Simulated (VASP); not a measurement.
OSZICAR of a VASP run on CsBr (CsCl type):

**OSZICAR**
```
       N       E                     dE             d eps       ncg     rms          rms(c)
DAV:   1     0.924001396365E+02    0.92400E+02   -0.64970E+03   480   0.109E+03
DAV:   2    -0.120827689158E+01   -0.93608E+02   -0.89353E+02   764   0.178E+02
DAV:   3    -0.767964605432E+01   -0.64714E+01   -0.64540E+01   596   0.556E+01
DAV:   4    -0.772796841388E+01   -0.48322E-01   -0.48305E-01   564   0.559E+00
DAV:   5    -0.772828178140E+01   -0.31337E-03   -0.31328E-03   604   0.432E-01    0.302E+00
DAV:   6    -0.253907044175E+01    0.51892E+01   -0.35542E+00   480   0.277E+01    0.125E+00
DAV:   7    -0.155049419051E+01    0.98858E+00   -0.14881E+00   500   0.164E+01    0.999E-01
DAV:   8    -0.172735432649E+01   -0.17686E+00   -0.11953E-01   560   0.317E+00    0.568E-01
DAV:   9    -0.213013531626E+01   -0.40278E+00   -0.82942E-01   480   0.879E+00    0.567E-01
DAV:  10    -0.178478432727E+01    0.34535E+00   -0.88238E-01   480   0.112E+01    0.239E-01
DAV:  11    -0.161957071990E+01    0.16521E+00   -0.20938E-01   480   0.638E+00    0.873E-02
DAV:  12    -0.176130804650E+01   -0.14174E+00   -0.98299E-02   488   0.418E+00    0.658E-02
DAV:  13    -0.177370277194E+01   -0.12395E-01   -0.11368E-02   508   0.134E+00    0.590E-02
DAV:  14    -0.176837350351E+01    0.53293E-02   -0.27884E-03   516   0.593E-01    0.480E-02
DAV:  15    -0.177647754991E+01   -0.81040E-02   -0.55374E-03   500   0.769E-01    0.930E-02
DAV:  16    -0.176996086141E+01    0.65167E-02   -0.62511E-03   488   0.101E+00    0.809E-02
DAV:  17    -0.177092707131E+01   -0.96621E-03   -0.39177E-04   560   0.231E-01    0.433E-02
DAV:  18    -0.177613850347E+01   -0.52114E-02   -0.23366E-03   488   0.622E-01    0.270E-02
DAV:  19    -0.177608522199E+01    0.53281E-04   -0.17795E-05   576   0.369E-02    0.286E-02
DAV:  20    -0.177617836707E+01   -0.93145E-04   -0.82237E-06   540   0.376E-02    0.277E-02
DAV:  21    -0.177614508074E+01    0.33286E-04   -0.49571E-06   536   0.280E-02    0.253E-02
DAV:  22    -0.177613903864E+01    0.60421E-05   -0.39488E-07   592   0.636E-03    0.251E-02
DAV:  23    -0.177646136686E+01   -0.32233E-03   -0.10496E-04   488   0.132E-01    0.299E-02
DAV:  24    -0.177658851896E+01   -0.12715E-03   -0.80612E-05   488   0.114E-01    0.204E-02
DAV:  25    -0.177659001461E+01   -0.14956E-05   -0.17297E-06   576   0.129E-02    0.160E-02
DAV:  26    -0.177659109960E+01   -0.10850E-05   -0.16036E-07   360   0.444E-03    0.144E-02
DAV:  27    -0.177659777739E+01   -0.66778E-05   -0.10801E-05   488   0.399E-02    0.514E-03
DAV:  28    -0.177659908030E+01   -0.13029E-05   -0.68387E-07   564   0.754E-03    0.336E-03
DAV:  29    -0.177659957146E+01   -0.49116E-06   -0.63853E-07   548   0.778E-03    0.194E-03
DAV:  30    -0.177659983917E+01   -0.26770E-06   -0.11361E-07   360   0.448E-03    0.626E-04
DAV:  31    -0.177659981332E+01    0.25842E-07   -0.74361E-09   268   0.109E-03
   1 F= -.17765998E+01 E0= -.17765998E+01  d E =0.000000E+00
       N       E                     dE             ncg
       N       E                     dE             ncg
       N       E                     dE             ncg
```

Task: Which electronic solver shows in the log?

Result: It is blocked Davidson (ALGO = Normal, or the opening steps of other solvers). The INCAR had ALGO = Normal.

Task: Can the final energy be trusted as converged?

Result: The run converged. It stopped with EDIFF = 1E-7, NELM = 100 (MS2 meta-GGA, plane waves, VASP's PBE PAW potentials (set 64)).

The compound is CsBr in the CsCl type structure. It was relaxed first.
